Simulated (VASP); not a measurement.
A convergence study with VASP on HfN (rock salt): one setting is varied, all else stays as given below, so the limit is that of these other settings. The cell's lengths are 1 % over those of the tabulated start and one atom is moved, so it is off equilibrium.

```
CELL_PARAMETERS angstrom
      0.00000     2.28260     2.28260
      2.28260     0.00000     2.28260
      2.28260     2.28260     0.00000
ATOMIC_POSITIONS crystal
  Hf 0.00000 0.00000 0.00000
  N  0.48673 0.51327 0.51327
```

The numbers are results of PBEsol GGA, VASP's PBE PAW potentials (set 64) (plane waves; VASP), not measurements. The tightest run used: 1000 eV cut-off, 15×15×15 Γ-centred mesh, first-order Methfessel-Paxton smearing of 0.10 eV, potentials Hf_pv N.

```csv
setting,E (eV/atom),pressure (GPa),largest force (eV/Å),plane waves
ENCUT = 250,-11.4842,-49.19,0.603,222
ENCUT = 300,-11.4626,-30.82,0.598,295
ENCUT = 350,-11.4525,-21.08,0.609,364
ENCUT = 400,-11.4643,-15.63,0.616,445
ENCUT = 450,-11.4647,-13.32,0.616,533
```

Task: These are the cheaper rows. Estimate the results at ENCUT = 1000, and how far the last row shown lies from them.

Result: 
| quantity | tightest run | last row shown is off by |
|---|---|---|
| E (eV/atom) | -11.4676 | 0.0030 |
| pressure (GPa) | -12.45 | -0.87 |
| largest force (eV/Å) | 0.617 | -0.001 |

The compound is HfN in the rock salt structure. The cell was not relaxed at this level, atoms are displaced from their ideal sites. The electron count is odd and the run is not spin-polarised, which forces a metal.
